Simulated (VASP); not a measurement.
GaF, 2 atoms in the cell. Symmetry: Pm-3m, No. 221, cubic system. Conventional cell: a = 3.169 Å, b = 3.169 Å, c = 3.169 Å, α = 90.00°, β = 90.00°, γ = 90.00°. Ga (site symmetry m-3m) has 8 F at 2.74 Å as nearest neighbours. F (site symmetry m-3m) has 8 Ga at 2.74 Å as nearest neighbours. The cell was built by a generator and needn't be a form met in nature. The cell isn't the ideal one: species swapped into the MgIn type (P4/mmm, No. 123).

- Program: VASP 6.6.1
- Task: relaxation of cell and atoms
- Functional: PBE
- Potentials or basis: VASP PAW PBE potentials, release 64 (Ga_d, F)
- Cutoff: 600 eV
- k mesh: 12 × 12 × 12
- Occupations: gaussian, width 0.02 eV
- Spin: no spin polarisation
- Dipole correction: no
- Further INCAR settings: ALGO = Normal; EDIFF = 1e-06; IBRION = 2; EDIFFG = -0.01; NSW = 100; ISIF = 3

Potentials or basis: VASP PAW PBE potentials, release 64 (Ga_d, F).

Run with:

```bash
$ cat potpaw_PBE.64/Ga_d/POTCAR potpaw_PBE.64/F/POTCAR > POTCAR
$ mpirun -np 1 vasp_std > vasp.out
```

Hardware: 1 thread of Intel(R) Xeon(R) Platinum 8259CL CPU @ 2.50GHz (Skylake/Cascade Lake), on a shared host.

Problem. Estimate the wall time of this run.

Solution. Run time: 65 s on 1 thread of Intel(R) Xeon(R) Platinum 8259CL CPU @ 2.50GHz (Skylake/Cascade Lake), on a shared host, peak memory 0.19 GiB. Counts: scf iterations 18, k points 84, ion steps 2.
